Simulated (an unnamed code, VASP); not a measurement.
**Cross-check of TiC between VASP and the unnamed code**

Aim: how closely do two programs agree when they are given the same cell, functional and k mesh? The cell is generated by rule, not measured, and may not be a known phase. The cell is taken from a series of runs on this material, whose earlier steps may have relaxed, scaled, displaced or heated it; both programs get it as it stands.

Calculated with the unnamed code; plane waves, with VASP 6.6.1 beside it; PBEsol.

The structure was built from a prototype and need not be the compound's stable phase.

## Step 1: The starting structure

Symmetry: Cmcm, No. 63, orthorhombic system. The conventional cell has a = 3.793 Å, b = 3.793 Å, c = 5.364 Å, α = 90.00°, β = 90.00°, γ = 90.00°. Nearest to Ti lie 8 C at 2.29 to 2.36 Å. Nearest to C lie 8 Ti at 2.29 to 2.36 Å. Farther neighbours are not listed.

## Step 2: VASP: single point, PBEsol, pair 1

With cell and atoms fixed, the geometry can't cause a difference; cores, projectors, grids and the points listed under the comparison can.

Lines of VASP's logs that name or quote its potential files are left out.

Input file INCAR:

```
SYSTEM = TiC
PREC = Accurate
ENCUT = 600
EDIFF = 1E-06
NELM = 120
ISMEAR = 1
SIGMA = 0.15
LREAL = .FALSE.
ALGO = Normal
GGA = PS
NBANDS = 22
LASPH = .TRUE.
LORBIT = 11
LWAVE = .FALSE.
LCHARG = .FALSE.
ISIF = 2
GGA_COMPAT = .FALSE.
KPAR = 2
```

Input file POSCAR:

```
TiC
1.0
    2.6818219351      0.0000000000      0.0000000000
    0.0000000000      2.6818219351      0.0000000000
    0.0000000000      0.0000000000      5.3636438702
Ti C
2 2
Direct
    0.0105466627      0.0105466627      0.0000000000
    0.9894533373      0.9894533373      0.5000000000
    0.5000000000      0.5000000000      0.2500000000
    0.5000000000      0.5000000000      0.7500000000
```

Input file KPOINTS:

```
Automatic mesh
0
Gamma
14 14 8
0 0 0
```

Potentials, in the order of the species: Ti_sv and C (PBE family, release 64).

The run is started by

```console
mpirun -np 2 vasp_std
```

Numbers of over 12 decimals in the logs are rounded to 6 here.

The log of the run:

```text
[banner, memory and clock lines left out]
running    2 mpi-ranks, on    1 nodes
 distrk:  each k-point on    1 cores,    2 groups
 distr:  one band on    1 cores,    1 groups

 POSCAR found type information on POSCAR TiC
 POSCAR found :  2 types and       4 ions
|                                                                             |
|               ----> ADVICE to this user running VASP <----                  |
|                                                                             |
|     You enforced a specific xc type in the INCAR file but a different       |
|     [... a line on the potential file left out ...]
|     I HOPE YOU KNOW WHAT YOU ARE DOING!                                     |
|                                                                             |

 LDA part: xc-table for (Slater+PW92), standard interpolation
 POSCAR, INCAR and KPOINTS ok, starting setup
 FFT: planning ... GRIDC
 FFT: planning ... GRID_SOFT
 FFT: planning ... GRID
 WAVECAR not read
 entering main loop
       N       E                     dE             d eps       ncg     rms          rms(c)
DAV:   1     0.359784618405E+03    0.35978E+03   -0.17332E+04 12548   0.197E+03
DAV:   2     0.486042134175E-01   -0.35974E+03   -0.34655E+03 12932   0.528E+02
DAV:   3    -0.437943461607E+02   -0.43843E+02   -0.40664E+02 22644   0.150E+02
DAV:   4    -0.455267152289E+02   -0.17324E+01   -0.17175E+01 15440   0.296E+01
DAV:   5    -0.456229100361E+02   -0.96195E-01   -0.96176E-01 18770   0.605E+00    0.244E+01
DAV:   6    -0.399438724359E+02    0.56790E+01   -0.11638E+02 15748   0.796E+01    0.160E+01
DAV:   7    -0.350437888766E+02    0.49001E+01   -0.29635E+01 16338   0.417E+01    0.711E+00
DAV:   8    -0.349954268426E+02    0.48362E-01   -0.80698E-01 14096   0.712E+00    0.493E+00
DAV:   9    -0.349903659869E+02    0.50609E-02   -0.53626E-01 15594   0.675E+00    0.145E+00
DAV:  10    -0.349739844449E+02    0.16382E-01   -0.18667E-01 16496   0.388E+00    0.502E-01
DAV:  11    -0.349792541520E+02   -0.52697E-02   -0.65586E-02 16652   0.146E+00    0.625E-01
DAV:  12    -0.349725932998E+02    0.66609E-02   -0.26331E-02 16916   0.803E-01    0.558E-02
DAV:  13    -0.349725704828E+02    0.22817E-04   -0.78223E-04 14762   0.252E-01    0.301E-02
DAV:  14    -0.349725664631E+02    0.40197E-05   -0.57349E-05 18102   0.544E-02    0.784E-03
DAV:  15    -0.349725652031E+02    0.12599E-05   -0.19708E-06 11840   0.926E-03    0.351E-03
DAV:  16    -0.349725650581E+02    0.14506E-06   -0.13341E-06 10348   0.589E-03
   1 F= -.34972565E+02 E0= -.34971880E+02  d E =-.205570E-02
```

From OUTCAR (step 2):

```text
ion  position               nearest neighbor table
   1  0.011  0.011  0.000-   3 2.29   4 2.29   3 2.32   4 2.32   3 2.32   4 2.32   3 2.36   4 2.36
                             2 2.68   2 2.68
   2  0.989  0.989  0.500-   3 2.29   4 2.29   3 2.32   4 2.32   3 2.32   4 2.32   3 2.36   4 2.36
                             1 2.68   1 2.68
   3  0.500  0.500  0.250-   1 2.29   2 2.29   1 2.32   1 2.32   2 2.32   2 2.32   1 2.36   2 2.36

  LATTYP: Found a simple tetragonal cell.
 ALAT       =     2.6818219351
 C/A-ratio  =     2.0000000000

 Subroutine GETGRP returns: Found  8 space group operations
 (whereof  4 operations were pure point group operations)

The static configuration has the point symmetry C_2v.
 The point group associated with its full space group is D_2h.

 Found    285 irreducible k-points:

   k-points           NKPTS =    285   k-points in BZ     NKDIM =    285   number of bands    NBANDS=     22

   dimension x,y,z NGX =    24 NGY =   24 NGZ =   48
   dimension x,y,z NGXF=    48 NGYF=   48 NGZF=   96

   ENCUT  =  600.0 eV  44.10 Ry    6.64 a.u.   5.36  5.36 10.71*2*pi/ulx,y,z

   NELECT =      32.0000    total number of electrons

 k-points in reciprocal lattice and weights: Automatic mesh
   0.00000000  0.00000000  0.00000000       0.001
   0.07142857  0.00000000  0.00000000       0.003
   0.14285714  0.00000000  0.00000000       0.003
   0.21428571  0.00000000  0.00000000       0.003
   0.28571429  0.00000000  0.00000000       0.003
   0.35714286  0.00000000  0.00000000       0.003
   0.42857143  0.00000000  0.00000000       0.003
   0.50000000  0.00000000  0.00000000       0.001
   0.07142857  0.07142857  0.00000000       0.001
[...]
0.50000000  0.42857143  0.50000000       0.003
   0.50000000  0.50000000  0.50000000       0.001

 average (electrostatic) potential at core
       1 -69.8860       2 -69.8860       3 -44.0823       4 -44.0823

 E-fermi :  10.3441

 k-point     1 :       0.0000    0.0000    0.0000
  band No.  band energies     occupation
    ...
     12       8.6606      2.00000
     13       8.6692      2.00000
     14       9.3469      2.00000
     15       9.3535      2.00000
     16       9.5794      2.00000
     17      11.8871     -0.00000
     18      11.8971     -0.00000
     19      11.9367     -0.00000
     20      13.7620      0.00000
     21      13.7676      0.00000
    ...

 k-point     2 :       0.0714    0.0000    0.0000
  band No.  band energies     occupation
    ...
     12       8.5425      2.00000
     13       8.7087      2.00000
     14       9.2063      2.00000
     15       9.4236      2.00000
     16       9.6595      2.00000
     17      11.6311     -0.00000
     18      11.6466     -0.00000
     19      11.8752     -0.00000
     20      13.7768      0.00000
     21      13.9099      0.00000
    ...

 k-point     3 :       0.1429    0.0000    0.0000
  band No.  band energies     occupation
    ...
     12       8.0893      2.00000
     13       8.8250      2.00000
     14       8.8278      2.00000
     15       9.6415      2.00000
     16       9.8690      2.00007
     17      11.0955     -0.00000
     18      11.1180     -0.00000
     19      11.9488     -0.00000
     20      13.6176      0.00000
     21      13.8106      0.00000
    ...

  Total        0.1265729      0.1265729     -0.1067926     -0.0252435      0.0000000      0.0000000
  in kB        5.2569212      5.2569212     -4.4353892     -1.0484312      0.0000000      0.0000000
  external PRESSURE =       2.0261511 kB  Pullay stress =       0.0000000 kB

  energy-cutoff  :      600.00
  volume of cell :       38.58
      direct lattice vectors                 reciprocal lattice vectors
     2.681821935  0.000000000  0.000000000     0.372880834  0.000000000  0.000000000
     0.000000000  2.681821935  0.000000000     0.000000000  0.372880834  0.000000000
     0.000000000  0.000000000  5.363643870     0.000000000  0.000000000  0.186440417

 POSITION                                       TOTAL-FORCE (eV/Angst)
 -----------------------------------------------------------------------------------
      0.02828      0.02828      0.00000         0.506766      0.506766      0.000000
      2.65354      2.65354      2.68182        -0.506766     -0.506766      0.000000
      1.34091      1.34091      1.34091         0.000000      0.000000      0.000000
      1.34091      1.34091      4.02273        -0.000000      0.000000      0.000000
 -----------------------------------------------------------------------------------
    total drift:                                0.000000     -0.000000      0.000000

  FREE ENERGIE OF THE ION-ELECTRON SYSTEM (eV)
  ---------------------------------------------------
  free  energy   TOTEN  =       -34.9725650581 eV

  energy  without entropy=      -34.9705093568  energy(sigma->0) =      -34.97187982

 total charge
# of ion       s       p       d       tot
------------------------------------------
    1        2.208   6.193   2.053  10.454
    2        2.208   6.193   2.053  10.454
    3        0.894   1.407   0.000   2.301
    4        0.894   1.407   0.000   2.301
--------------------------------------------------
tot          6.203  15.201   4.106  25.509

[... 3 further parts left out ...]
```

The run ends at a pressure of 0.20 GPa, with forces up to 0.72 eV/Å.

## Step 3: unnamed code: single point, PBEsol, pair 1

The unnamed code runs on its default PAW (the set named soft_2) files.

The same cell, functional, mesh and smearing now go to the unnamed code, which takes its cutoff from its data sets.

Input file input.yaml:

```yaml
crystal:
  lattice:
    - [2.6818219351, 0.0, 0.0]
    - [0.0, 2.6818219351, 0.0]
    - [0.0, 0.0, 5.3636438702]
  atoms:
    - { symbol: Ti, position: [0.0105466627, 0.0105466627, 0.0] }
    - { symbol: Ti, position: [-0.0105466627, -0.0105466627, 0.5] }
    - { symbol: C, position: [0.5, 0.5, 0.25] }
    - { symbol: C, position: [0.5, 0.5, 0.75] }
kpoints:
  mp_grid: { grid: [14, 14, 8] }
hamiltonian:
  xc: pbesol
scf:
  occupations: { method: methfessel_paxton, width: 0.15 }
output:
  forces: true
  stress: true
  eigenvalues: true
```

The run is started by

```console
dft run input.yaml --threads 4 --pin off --max-ram 7168MiB --backend cpu --events-out ev --progress --plain --runs-dir out
```

The log of the run:

```text
Engine: dft, aarch64-unknown-linux-gnu
Pseudopotentials: kind: paw
Pseudopotential: Ti, paw, valence charge 12, recommended cutoff 420 eV (normal), Ti.paw
Pseudopotential: C, paw, valence charge 4, recommended cutoff 420 eV (normal), C.paw
Functional definition: PBEsol
  exchange = pbesol_x
  correlation = pbesol_c
Crystal: 4 atoms, lattice volume = 38.576 Å³
Basis set: ecut = 420 eV, 757 PW (Γ), exchange–correlation on 36×36×72 points (8 copies of the dense FFT grid, shifted against one another)
Bands: 20, of which v1, the nominal top of the filled ones, is band 16 counted from 1 (15 counted from 0)
Symmetry: 8 space group operations
Space group: Cmcm (ITA 63), of the structure as read, at distance tolerance 3.4e-5 Å
k-points: 285 of 1568
Non-local potential: Ti, projectors of the file, l = 0: 3, l = 1: 2, l = 2: 3, l = 3: 1
Non-local potential: C, projectors of the file, l = 0: 2, l = 1: 2, l = 2: 1
PAW form: soft (Blöchl's): semilocal exchange-correlation on the pseudo side does not see the compensation charge
PAW frozen core: Ti, regenerated for the run's functional, and the local potential with it (the file was generated under x = pbe(κ = 0.804, μ = 0.219515), c = pbe(β = 0.066725))
PAW frozen core: C, regenerated for the run's functional, and the local potential with it (the file was generated under x = pbe(κ = 0.804, μ = 0.219515), c = pbe(β = 0.066725))
PAW one-centre angular grid: Ti, 590 points (default); XC on 64 Gauss nodes
PAW one-centre angular grid: C, 110 points (default); XC on 64 Gauss nodes
Initial density: superposition of atomic densities (neutral atoms: chi_scale 0, normalization atom), corrected by the library's trained network
Initial wavefunctions: pseudopotential atomic-orbital guess
Functional: x = pbesol(κ = 0.804, μ = 0.123457), c = pbesol(β = 0.046)
SCF iter   1: F=—  HF=-5440.203722 eV  |F-HF|=—  |Δ(HF+E_count)|=         —  Δρ=1.36e-2  dr2=8.91e-2  ethr=1.77e-3  ⟨swp⟩=4.3  Hψ=21940  notcnv=0
preconditioner: auto → Kerker (q_TF=auto, 2.645 Å⁻¹)  [metal: Δε(μ)=0.001 eV  Ē_g=6.079 eV  σ=0.150 eV  W_gap=0.01  n_scr=16 (ndim 8)  ℏωp=23.9 eV  f_vac=0.000  D(μ)=5.61/eV (n_scr^D=76)]
SCF iter   2: F=—  HF=-5440.191311 eV  |F-HF|=—  |Δ(HF+E_count)|=   1.24e-2  S|Δr|=    0.00e0  Δρ=5.90e-3  dr2=1.46e-2  ethr=2.78e-4  ⟨swp⟩=1.0  Hψ=7980  notcnv=0
SCF iter   3: F=—  HF=-5440.189100 eV  |F-HF|=—  |Δ(HF+E_count)|=   2.21e-3  S|Δr|=    0.00e0  Δρ=1.05e-3  dr2=1.75e-4  ethr=4.56e-5  ⟨swp⟩=2.0  Hψ=7298  notcnv=0
SCF iter   4: F=—  HF=-5440.189135 eV  |F-HF|=—  |Δ(HF+E_count)|=   3.49e-5  S|Δr|=    0.00e0  Δρ=1.74e-4  dr2=6.59e-6  ethr=5.48e-7  ⟨swp⟩=1.7  Hψ=6484  notcnv=0
SCF iter   5: F=—  HF=-5440.189202 eV  |F-HF|=—  |Δ(HF+E_count)|=   6.67e-5  S|Δr|=    0.00e0  Δρ=4.43e-5  dr2=4.75e-7  ethr=2.06e-8  ⟨swp⟩=3.0  Hψ=10496  notcnv=0
SCF iter   6: F=-5440.189202 eV  HF=-5440.189202 eV  |F-HF|=1.13e-8  |Δ(HF+E_count)|=   1.82e-8  S|Δr|=    0.00e0  Δρ=7.16e-6  dr2=2.00e-8  ethr=3.13e-10  ⟨swp⟩=4.5  Hψ=18962  notcnv=0
SCF 1 converged in 6 iterations: F = -5440.189202 eV  dr2 = 2.00e-8
  greatest PAW one-centre occupation: 0.999 electrons in one spin orbital (limit 2), on the Ti atom at site 1 (counted from 0), in its partial waves of l = 0
SCF converged after 6 iterations
Stability not checked: this state was not tested for a lower state beside it, because cold or Methfessel-Paxton smearing, or corrected tetrahedra, fill the levels in a way that the test cannot read (fill_not_monotonic; see scf.lower_state_search)
Free energy (F): -5440.189202 eV
Harris-Foulkes:  -5440.189202 eV  (|F-HF|=1.13e-8)
Internal energy: -5440.187230 eV  (E = F + TS)
E sigma→0 (E₀):  -5440.188709 eV
Entropy (-TS):   -0.001972 eV (-0.493 meV/atom)
Fermi energy:    15.909939 eV
--- Per-component energies (eV) ---
  E_band       = -180.019597
  E_kinetic    = 724.402277
  E_local      = -1461.687235  (includes V_loc(G=0)·N_el)
  E_nonlocal   = 71.370652
  E_hartree    = 602.297671
  E_xc         = -291.866323
  E_vxc        = -365.842876  (∫ρ·V_xc dr)
  E_paw        = -2234.277302  (= ΣΔE_a)
  E_vpaw       = -352.858735  (= ΣTr[D̂ρ^β])
  E_aug_tail   = 0.000161  (compensation charges beyond the density's cutoff)
  E_ewald      = -2850.748102
  E_core_change = 0.320970  (= ΣΔE_core)
  E_smearing   = -0.001972  (= −TS)
  E_closure    = 0.000000  (closes the sum)
  Σ components = -5440.189202   (vs F -5440.189202, Δ=0.00e0)
--- Forces (eV/Å), atoms counted from 1 ---
  atom   1  Ti     0.50735204     0.50735204     0.00000000
  atom   2  Ti    -0.50735204    -0.50735204     0.00000000
  atom   3  C      0.00000000    -0.00000000    -0.00000000
  atom   4  C      0.00000000    -0.00000000     0.00000000
  max |Σ_I F_I| component: 2.37e-30 eV/Å
--- Stress (GPa, compression-positive) ---
        0.304681      -0.102230       0.000000
       -0.102230       0.304681       0.000000
        0.000000       0.000000      -0.661585
  P = ⅓ Tr σ = -0.0174 GPa (-0.174 kbar)
--- Band table (eV; the first three rows and the last of 285) ---
  k-point 0: bands = [... 12 lower, 14.2333, 14.9095, 14.9161, 15.1438, 17.4493, 17.4592, 17.4987, 19.3414]
  k-point 1: bands = [... 12 lower, 14.2540, 14.9725, 14.9812, 15.1024, 17.2413, 17.2900, 17.4299, 19.3664]
  k-point 2: bands = [... 12 lower, 14.3392, 14.9877, 15.1549, 15.1722, 16.7928, 16.8410, 17.4628, 19.3914]
  k-point 284: bands = [... 12 lower, 11.2965, 11.2965, 14.4218, 14.4218, 17.4050, 17.4050, 19.8316, 19.8316]
```

Wall time 2.8 s (4 threads of Arm Neoverse V1, shared host); peak memory 0.46 GiB.

The run ends at a pressure of -0.02 GPa, with forces up to 0.72 eV/Å.

## Step 4: Differences

Known differences besides the potentials themselves: the cutoff is 420 eV in the unnamed code and 600 eV in VASP; the unnamed code makes its cores anew for this functional, VASP keeps those of its PBE data sets. Total energies have different zeros and are not compared.

Both answers:

| quantity | unnamed code | VASP | difference |
| --- | --- | --- | --- |
| pressure (GPa) | -0.02 | 0.20 | -0.22 |

Forces (eV/Å; atoms numbered as in POSCAR):

| atom | unnamed code x, y, z | VASP x, y, z |
| --- | --- | --- |
| Ti1 | 0.507, 0.507, 0.000 | 0.507, 0.507, 0.000 |
| Ti2 | -0.507, -0.507, 0.000 | -0.507, -0.507, 0.000 |
| C3 | 0.000, 0.000, 0.000 | 0.000, 0.000, 0.000 |
| C4 | 0.000, 0.000, 0.000 | 0.000, 0.000, 0.000 |

The forces differ by 0.3 meV/Å r.m.s., which is 0.1 % of the r.m.s. force of 0.293 eV/Å (both taken over all components).

## Step 5: VASP: single point, PBEsol, pair 2

A single point takes one fixed geometry, so differences don't come from the geometry; what else differs is listed under the comparison.

INCAR is that of step 2.

Changes to POSCAR since step 2:

```diff
@@ -8,4 +8,4 @@
 Direct
-    0.0105466627      0.0105466627      0.0000000000
-    0.9894533373      0.9894533373      0.5000000000
+    0.0210933253      0.0210933253      0.0000000000
+    0.9789066747      0.9789066747      0.5000000000
     0.5000000000      0.5000000000      0.2500000000
```

KPOINTS is that of step 2.

The run is started by

```console
mpirun -np 2 vasp_std
```

The log of the run:

```text
[banner, memory and clock lines left out]
running    2 mpi-ranks, on    1 nodes
[...]
[... a notice as in an earlier step ...]

 LDA part: xc-table for (Slater+PW92), standard interpolation
 POSCAR, INCAR and KPOINTS ok, starting setup
[...]
entering main loop
       N       E                     dE             d eps       ncg     rms          rms(c)
DAV:   1     0.357733890789E+03    0.35773E+03   -0.17102E+04 12556   0.197E+03
DAV:   2     0.150447595882E+00   -0.35758E+03   -0.34450E+03 12862   0.529E+02
DAV:   3    -0.438195580487E+02   -0.43970E+02   -0.40792E+02 22678   0.150E+02
DAV:   4    -0.455608573198E+02   -0.17413E+01   -0.17296E+01 15362   0.299E+01
[...]
DAV:  14    -0.350510717264E+02    0.19269E-05   -0.39679E-05 17034   0.487E-02    0.737E-03
DAV:  15    -0.350510704260E+02    0.13004E-05   -0.22409E-06 12386   0.928E-03    0.268E-03
DAV:  16    -0.350510703346E+02    0.91381E-07   -0.43303E-07  8288   0.490E-03
   1 F= -.35051070E+02 E0= -.35051525E+02  d E =0.136380E-02
```

OUTCAR, selected parts (step 5):

```text
  Total        0.2720056      0.2720056     -0.3237548     -0.0656452      0.0000000      0.0000000
  in kB       11.2971417     11.2971417    -13.4464294     -2.7264263      0.0000000      0.0000000
  external PRESSURE =       3.0492847 kB  Pullay stress =       0.0000000 kB

 POSITION                                       TOTAL-FORCE (eV/Angst)
 -----------------------------------------------------------------------------------
      0.05657      0.05657      0.00000         0.844823      0.844823     -0.000000
      2.62525      2.62525      2.68182        -0.844823     -0.844823     -0.000000
      1.34091      1.34091      1.34091        -0.000000     -0.000000     -0.000000
      1.34091      1.34091      4.02273        -0.000000     -0.000000      0.000000
 -----------------------------------------------------------------------------------
    total drift:                                0.000000     -0.000000      0.000000

  FREE ENERGIE OF THE ION-ELECTRON SYSTEM (eV)
  ---------------------------------------------------
  free  energy   TOTEN  =       -35.0510703346 eV

  energy  without entropy=      -35.0524341371  energy(sigma->0) =      -35.05152494

[... 2 parts as in an earlier step ...]

[... 1 further part left out ...]
[key lines of the parts left out:]
E-fermi :  10.3621
```

The run ends at a pressure of 0.30 GPa, with forces up to 1.2 eV/Å.

(Part 1 of 2 ends here.)

[Lines on the potential files, build, host, timing and source positions are cut from VASP's logs without a mark.]

[Logs are printed without paths, hosts, clocks, repeated set-up lines and the standing remarks that a program may print on its own settings, such as how far it seeks lower states.]

[Hosts, paths, dates, database ids (printed as entryN), source tags and the programs' standing remarks are cut or masked in the printed files.]

[VASP runs that did not converge can be left out without a line of their own.]
